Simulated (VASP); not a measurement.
# TaNi3 (Fm-3m) in VASP: relaxation of cell and atoms with PBE

Aim: the relaxation of cell and atoms of TaNi3 with PBE.

Everything below comes from runs of VASP 6.6.1. Logs are shortened: lines on timing, memory, paths and dates and some standing lists are left out, and cuts for length are marked.

## 1. The cell of the first run

It takes space group Fm-3m (No. 225, cubic). Conventional cell: a = 5.861 Å, b = 5.861 Å, c = 5.861 Å, α = 90.00°, β = 90.00°, γ = 90.00°. Ta (site symmetry m-3m) has 14 Ni at 2.54 to 2.93 Å within 3.3 Å. Ni (site symmetry m-3m) has 8 Ni at 2.54 Å and 6 Ta at 2.93 Å within 3.3 Å. Within 3.3 Å of Ni (site symmetry -43m) lie 4 Ta at 2.54 Å and 10 Ni at 2.54 to 2.93 Å.

## 2. Relaxation of cell and atoms, PBE

The input, INCAR:

```
ALGO     = Normal         # electronic algorithm
EDIFF    = 1E-6           # SCF threshold, eV
EDIFFG   = -0.01          # ionic threshold
ENCUT    = 600            # plane-wave cutoff, eV
GGA      = PE             # functional
IBRION   = 2              # ionic algorithm
ISIF     = 3              # what is computed and relaxed
ISMEAR   = 0              # smearing method
LASPH    = T              # aspherical terms in the spheres
LCHARG   = F              # write CHGCAR
LREAL    = F              # projectors in reciprocal space
LWAVE    = F              # write WAVECAR
NELM     = 100            # most SCF steps
NSW      = 100            # ionic steps
PREC     = Accurate       # precision mode
SIGMA    = 0.1            # smearing width, eV
```

The input, KPOINTS:

```
k-points
0
Gamma
  14 14 14
```

The input, POSCAR:

```
TaNi3
1.0
    0.0000000000      2.9304477891      2.9304477891
    2.9304477891      0.0000000000      2.9304477891
    2.9304477891      2.9304477891      0.0000000000
Ta Ni
1 3
Direct
    0.0000000000      0.0000000000      0.0000000000
    0.5000000000      0.5000000000      0.5000000000
    0.2500000000      0.2500000000      0.2500000000
    0.7500000000      0.7500000000      0.7500000000
```

Potentials or basis: VASP PAW PBE potentials, release 64 (Ta_pv, Ni).

Launch:

```bash
$ cat potpaw_PBE.64/Ta_pv/POTCAR potpaw_PBE.64/Ni/POTCAR > POTCAR
$ mpirun -np 1 vasp_std > vasp.out
```

OUTCAR:

```text
EDIFF = 1E-6
   EDIFFG = -0.01
   ENCUT = 600
   GGA = PE
   IBRION = 2
   ISIF = 3
   ISMEAR = 0
   LASPH = T
   LREAL = F
   NELM = 100
   NSW = 100
   PREC = Accurate

 ion  position               nearest neighbor table
   1  0.000  0.000  0.000-   4 2.54   4 2.54   4 2.54   3 2.54   4 2.54   3 2.54   3 2.54   3 2.54
                             2 2.93   2 2.93   2 2.93   2 2.93   2 2.93   2 2.93
   2  0.500  0.500  0.500-   3 2.54   3 2.54   3 2.54   3 2.54   4 2.54   4 2.54   4 2.54   4 2.54
                             1 2.93   1 2.93   1 2.93   1 2.93   1 2.93   1 2.93
   3  0.250  0.250  0.250-   1 2.54   1 2.54   1 2.54   1 2.54   2 2.54   2 2.54   2 2.54   2 2.54
                             4 2.93   4 2.93   4 2.93   4 2.93   4 2.93   4 2.93
   4  0.750  0.750  0.750-   2 2.54   2 2.54   2 2.54   1 2.54   2 2.54   1 2.54   1 2.54   1 2.54
                             3 2.93   3 2.93   3 2.93   3 2.93   3 2.93   3 2.93

  LATTYP: Found a face centered cubic cell.
 ALAT       =     5.8608955782

  Lattice vectors:

 A1 = (   0.0000000000,   2.9304477891,   2.9304477891)
 A2 = (   2.9304477891,   0.0000000000,   2.9304477891)
 A3 = (   2.9304477891,   2.9304477891,   0.0000000000)

Analysis of symmetry for initial positions (statically):
=====================================================================
 Subroutine PRICEL returns:
 Original cell was already a primitive cell.

 Routine SETGRP: Setting up the symmetry group for a
 face centered cubic supercell.

 Subroutine GETGRP returns: Found 48 space group operations
 (whereof 48 operations were pure point group operations)
 out of a pool of 48 trial point group operations.

The static configuration has the point symmetry O_h .

Analysis of symmetry for dynamics (positions and initial velocities):
=====================================================================
 Subroutine PRICEL returns:
 Original cell was already a primitive cell.

 Routine SETGRP: Setting up the symmetry group for a
 face centered cubic supercell.

 Subroutine GETGRP returns: Found 48 space group operations
 (whereof 48 operations were pure point group operations)
 out of a pool of 48 trial point group operations.

The dynamic configuration has the point symmetry O_h .

 Subroutine INISYM returns: Found 48 space group operations
 (whereof 48 operations are pure point group operations),
 and found     1 'primitive' translations

----------------------------------------------------------------------------------------

                                     Primitive cell

  volume of cell :      50.3306

  direct lattice vectors                    reciprocal lattice vectors
     0.000000000  2.930447789  2.930447789    -0.170622388  0.170622388  0.170622388
     2.930447789  0.000000000  2.930447789     0.170622388 -0.170622388  0.170622388
     2.930447789  2.930447789  0.000000000     0.170622388  0.170622388 -0.170622388

  length of vectors
     4.144279007  4.144279007  4.144279007     0.295526645  0.295526645  0.295526645

  position of ions in fractional coordinates (direct lattice)
     0.000000000  0.000000000  0.000000000
     0.500000000  0.500000000  0.500000000
     0.250000000  0.250000000  0.250000000
     0.750000000  0.750000000  0.750000000

  ion indices of the primitive-cell ions
   primitive index   ion index
                 1           1
                 2           2
                 3           3
                 4           4

----------------------------------------------------------------------------------------

 KPOINTS: k-points

Automatic generation of k-mesh.
 Grid dimensions read from file:
 generate k-points for:   14   14   14

 Generating k-lattice:

  Cartesian coordinates                     Fractional coordinates (reciprocal lattice)
    -0.012187313  0.012187313  0.012187313     0.071428571  0.000000000  0.000000000
     0.012187313 -0.012187313  0.012187313     0.000000000  0.071428571  0.000000000
     0.012187313  0.012187313 -0.012187313     0.000000000  0.000000000  0.071428571

  Length of vectors
     0.021109046  0.021109046  0.021109046

  Shift w.r.t. Gamma in fractional coordinates (k-lattice)
     0.000000000  0.000000000  0.000000000

 Subroutine IBZKPT returns following result:
 ===========================================

 Found    104 irreducible k-points:

 Following reciprocal coordinates:
            Coordinates               Weight
  0.000000  0.000000  0.000000      1.000000
  0.071429  0.000000  0.000000      8.000000
  0.142857  0.000000  0.000000      8.000000
  0.214286  0.000000  0.000000      8.000000
  0.285714  0.000000  0.000000      8.000000
  0.357143  0.000000  0.000000      8.000000
[... 16 lines left out ...]
  0.214286  0.142857  0.000000     24.000000
  0.285714  0.142857  0.000000     24.000000
 [... further k-points ...]
   k-points           NKPTS =    104   k-points in BZ     NKDIM =    104   number of bands    NBANDS=     24
   number of dos      NEDOS =    301   number of ions     NIONS =      4
   total plane-waves  NPLWV =  46656
   dimension x,y,z NGX =    36 NGY =   36 NGZ =   36
   dimension x,y,z NGXF=    72 NGYF=   72 NGZF=   72
   ions per type =               1   3
   NGX,Y,Z   is equivalent  to a cutoff of  14.44, 14.44, 14.44 a.u.
   NGXF,Y,Z  is equivalent  to a cutoff of  28.88, 28.88, 28.88 a.u.
 SYSTEM =  unknown system
   PREC   = accura    normal or accurate (medium, high low for compatibility)
   ISTART =      0    job   : 0-new  1-cont  2-samecut
   ICHARG =      2    charge: 1-file 2-atom 10-const
   ISPIN  =      1    spin polarized calculation?
   LNONCOLLINEAR =      F non collinear calculations
   LSORBIT =      F    spin-orbit coupling
   LASPH  =      T    aspherical Exc in radial PAW
   ENCUT  =  600.0 eV  44.10 Ry    6.64 a.u.   8.28  8.28  8.28*2*pi/ulx,y,z
   NELM   =    100;   NELMIN=  2; NELMDL= -5     # of ELM steps
   EDIFF  = 0.1E-05   stopping-criterion for ELM
   LREAL  =      F    real-space projection
   EDIFFG = -.1E-01   stopping-criterion for IOM
   NSW    =    100    number of steps for IOM
   IBRION =      2    ionic relax: 0-MD 1-quasi-New 2-CG
   NFREE  =      1    steps in history (QN), initial steepest desc. (CG)
   ISIF   =      3    stress and relaxation
   ISYM   =      2    0-nonsym 1-usesym 2-fastsym
   POTIM  = 0.5000    time-step for ionic-motion
   TEBEG  =    0.0;   TEEND  =   0.0 temperature during run
   PSTRESS=    0.0 pullay stress
   NELECT =      41.0000    total number of electrons
   NUPDOWN=      -1.0000    fix difference up-down
   EMIN   =  10.00;   EMAX   =-10.00  energy-range for DOS
   EFERMI =   0.00;   METHOD = LEGACY
   ISMEAR =     0;   SIGMA  =   0.10  broadening in eV -4-tet -1-fermi 0-gaus
   EFERMI_NEDOS =   21; number of points for ismear=-14 and -15
   IALGO  =     38    algorithm
   IMIX   =      4    mixing-type and parameters
     AMIX     =   0.40;   BMIX     =  1.00
     AMIX_MAG =   1.60;   BMIX_MAG =  1.00
  volume/ion in A,a.u.               =      12.58        84.91
  Fermi-wavevector in a.u.,A,eV,Ry     =   1.528946  2.889289 31.806009  2.337676
  Thomas-Fermi vector in A             =   2.636635
   LORBIT       =      0    0 simple, 1 ext, 2 COOP (PROOUT), +10 PAW based schemes
   GGA     = PE    functional components
   LHFCALC =     F    Hartree Fock is set to
   AEXX    =    0.0000 exact exchange contribution
   IVDW    =     0    specifies the selected vdW correction
   LEPSILON=     F    determine dielectric tensor
   LRPA    =     F    only Hartree local field effects (RPA)
 conjugate gradient relaxation of ions
 non-spin polarized calculation
 Gauss-broadening in eV      SIGMA  =   0.10
  energy-cutoff  :      600.00
  volume of cell :       50.33
 maximum number of plane-waves:      1704
 NGX is ok and might be reduce to    36
   NGX = 17   NGY = 17   NGZ = 17

 number of electron      40.9999989 magnetization

 Free energy of the ion-electron system (eV)
  ---------------------------------------------------
  ext. energy  EPLUGINS =         0.00000000
  ---------------------------------------------------
  free energy    TOTEN  =       -28.97432552 eV

  energy without entropy =      -28.94958046  energy(sigma->0) =      -28.96195299

 E-fermi :   8.3350     XC(G=0): -13.0652

 val. band max:        8.3291446389   @ k =   0.5000   0.4286   0.0714
 cond. band min:       8.3384167116   @ k =   0.4286   0.2143   0.0000
 fundamental gap:      0.0092720727
 Fermi energy:         8.3350412420

 k-point     1 :       0.0000    0.0000    0.0000
  band No.  band energies     occupation
      1     -26.3846      2.00000
      2     -26.3846      2.00000
      3     -26.3846      2.00000
      4      -0.5814      2.00000
      5       4.0542      2.00000
      6       4.0542      2.00000
[... 16 lines left out ...]
     23      11.0757      0.00000
     24      11.0757      0.00000

 k-point     2 :       0.0714    0.0000    0.0000
  band No.  band energies     occupation
      1     -26.3861      2.00000
      2     -26.3848      2.00000
      3     -26.3848      2.00000
      4      -0.4977      2.00000
      5       4.0853      2.00000
      6       4.0853      2.00000
[... 16 lines left out ...]
     23      10.9819      0.00000
     24      10.9819      0.00000

 k-point     3 :       0.1429    0.0000    0.0000
  band No.  band energies     occupation
      1     -26.3902      2.00000
      2     -26.3853      2.00000
      3     -26.3853      2.00000
      4      -0.2505      2.00000
      5       4.1763      2.00000
      6       4.1763      2.00000
[... 16 lines left out ...]
     23      10.7670      0.00000
     24      10.7670      0.00000
[... 514 lines left out ...]
 k-point    23 :       0.2143    0.1429    0.0000
  band No.  band energies     occupation
      1     -26.3947      2.00000
      2     -26.3869      2.00000
      3     -26.3869      2.00000
      4       0.1522      2.00000
      5       4.2375      2.00000
      6       4.3537      2.00000
[... 16 lines left out ...]
     23      10.0633      0.00000
     24      10.8871      0.00000

 k-point    24 :       0.2857    0.1429    0.0000
  band No.  band energies     occupation
      1     -26.3999      2.00000
      2     -26.3879      2.00000
      3     -26.3877      2.00000
      4       0.5877      2.00000
      5       4.3220      2.00000
      6       4.4632      2.00000
[... 16 lines left out ...]
     23       9.9329      0.00000
     24      10.7524      0.00000

 [... further k-points ...]
[... 5 lines left out ...]
  --------------------------------------------------------------------------------------
  -------------------------------------------------------------------------------------
  Total       -0.0183901     -0.0183901     -0.0183901      0.0000000      0.0000000     -0.0000000
  in kB       -0.5854145     -0.5854145     -0.5854145      0.0000000      0.0000000     -0.0000000
  external PRESSURE =      -0.5854145 kB  Pullay stress =       0.0000000 kB

 VOLUME and BASIS-vectors are now :
 -----------------------------------------------------------------------------
  energy-cutoff  :      600.00
  volume of cell :       50.33
      direct lattice vectors                 reciprocal lattice vectors
     0.000000000  2.930447789  2.930447789    -0.170622388  0.170622388  0.170622388
     2.930447789  0.000000000  2.930447789     0.170622388 -0.170622388  0.170622388
     2.930447789  2.930447789  0.000000000     0.170622388  0.170622388 -0.170622388

 POSITION                                       TOTAL-FORCE (eV/Angst)
 -----------------------------------------------------------------------------------
      0.00000      0.00000      0.00000         0.000000      0.000000      0.000000
      2.93045      2.93045      2.93045         0.000000      0.000000      0.000000
      1.46522      1.46522      1.46522        -0.000000      0.000000     -0.000000
      4.39567      4.39567      4.39567        -0.000000     -0.000000     -0.000000
 -----------------------------------------------------------------------------------
    total drift:                                0.000000      0.000000      0.000000

  FREE ENERGIE OF THE ION-ELECTRON SYSTEM (eV)
  ---------------------------------------------------
  free  energy   TOTEN  =       -28.9743255198 eV

  energy  without entropy=      -28.9495804554  energy(sigma->0) =      -28.96195299

 reached required accuracy - stopping structural energy minimisation
```

Run time: 2.5 min. Hardware: 1 thread of Intel Xeon Platinum 8375C at 2.90GHz (Ice Lake), shared host; peak memory 0.3 GiB.

What came out:

| Item | Value |
| --- | --- |
| Free energy | -28.9743 eV |
| Pressure after relaxing | -0.1 GPa |

Final structure:
```cif
data_structure
_symmetry_space_group_name_H-M 'P 1'
_symmetry_Int_Tables_number 1
_cell_length_a 4.1443
_cell_length_b 4.1443
_cell_length_c 4.1443
_cell_angle_alpha 60.000
_cell_angle_beta 60.000
_cell_angle_gamma 60.000
_cell_volume 50.33
loop_
_atom_site_label
_atom_site_type_symbol
_atom_site_fract_x
_atom_site_fract_y
_atom_site_fract_z
_atom_site_occupancy
Ta1 Ta 0.00000 0.00000 0.00000 1
Ni1 Ni 0.50000 0.50000 0.50000 1
Ni2 Ni 0.25000 0.25000 0.25000 1
Ni3 Ni 0.75000 0.75000 0.75000 1
```

Levels at points of the mesh, in eV from the Fermi level:
| k point | band 16 | band 17 | band 18 | band 19 | band 20 | band 21 | band 22 | band 23 | band 24 |
| --- | --- | --- | --- | --- | --- | --- | --- | --- | --- |
| (0.00, 0.00, 0.00) | -1.07 | -1.07 | -0.84 | -0.84 | 1.03 | 1.03 | 1.03 | 2.74 | 2.74 |
| (0.50, 0.00, 0.00) | -0.95 | -0.95 | -0.73 | -0.73 | -0.32 | 0.28 | 0.28 | 2.19 | 2.23 |
| (0.50, 0.50, 0.00) | -1.13 | -1.09 | -1.06 | -0.62 | -0.38 | 0.42 | 0.42 | 0.47 | 2.22 |

Caveat: the relaxation stopped at its first step, so nothing moved; spin-orbit coupling is left out, which moves the levels of the heavy elements.
